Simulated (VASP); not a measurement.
VASP runs on CuI (zinc blende) share one base input (PBE GGA, plane waves, VASP's PBE PAW potentials (set 64)) and change the settings named in each case.

### POSCAR
```
CuI
1
    0.0000000000     3.0855000000     3.0855000000
    3.0855000000     0.0000000000     3.0855000000
    3.0855000000     3.0855000000     0.0000000000
Cu I
1 1
Direct
  0.0000000000   0.0000000000   0.0000000000
  0.2500000000   0.2500000000   0.2500000000
```

INCAR:
```
SYSTEM = CuI
PREC = Accurate; ENCUT = 400; LREAL = .FALSE.
LASPH = .TRUE.
EDIFF = 1E-6; NELM = 100; ALGO = Normal
LMAXMIX = 4
ISMEAR = 0; SIGMA = 0.05
GGA = PE
ISIF = 2
LWAVE = .FALSE.; LCHARG = .FALSE.
```

File KPOINTS:
```
Automatic mesh
0
Gamma
7 7 7
0 0 0
```

POTCAR, in this order: Cu I (PBE.64 set). Program: vasp_std.

```
change                                                                              E(σ→0) (eV/atom)  pressure (GPa)
----------------------------------------------------------------------------------  ----------------  --------------
base run                                                                                     -2.7750           -1.77
LDAU = .TRUE., LDAUJ = 0 0, LDAUL = 2 -1, LDAUTYPE = 2, LDAUU = 1.0 0                        -2.6285           -1.42
LDAU = .TRUE., LDAUJ = 0 0, LDAUL = 2 -1, LDAUTYPE = 2, LDAUU = 2.0 0                        -2.4887           -1.48
LDAU = .TRUE., LDAUJ = 0 0, LDAUL = 2 -1, LDAUTYPE = 2, LDAUU = 3.0 0                        -2.3557           -1.31
LDAU = .TRUE., LDAUJ = 0 0, LDAUL = 2 -1, LDAUTYPE = 2, LDAUU = 4.0 0                        -2.2294           -1.22
LDAU = .TRUE., LDAUJ = 0 0, LDAUL = 2 -1, LDAUTYPE = 2, LDAUU = 5.0 0                        -2.1097           -1.09
LDAU = .TRUE., LDAUJ = 0 0, LDAUL = 2 -1, LDAUTYPE = 2, LDAUU = 6.0 0                        -1.9966           -1.06
LDAU = .TRUE., LDAUJ = 0 0, LDAUL = 2 -1, LDAUTYPE = 2, LDAUU = 8.0 0                        -1.7899               ?
LDAU = .TRUE., LDAUJ = 0 0, LDAUL = 2 -1, LDAUTYPE = 2, LDAUU = 5.0 0, LMAXMIX = 2           -2.1097           -1.09
```

The pressures carry numerical scatter about as large as the steps between neighbouring U values, so the dip from U = 1 to 2 eV means nothing; only the overall trend counts.

Some entries are withheld; supply them, the pressure to within that scatter.

- LDAU = .TRUE., LDAUJ = 0 0, LDAUL = 2 -1, LDAUTYPE = 2, LDAUU = 8.0 0, pressure (GPa): -0.88

Energies of different potentials or functionals have different zeros. Unless said otherwise, spin-orbit coupling is left out, though it shifts the bands of the heavy elements here.

Left out are runs that ran out of time, are held back, or changed the cell or the kind of run, fixed moments of cells without a moment, rows past the twelfth, gaps on odd meshes, pressures of charged cells and columns that move by less than the noise.

The compound is CuI in the zinc blende structure. The cell was not relaxed at this level.
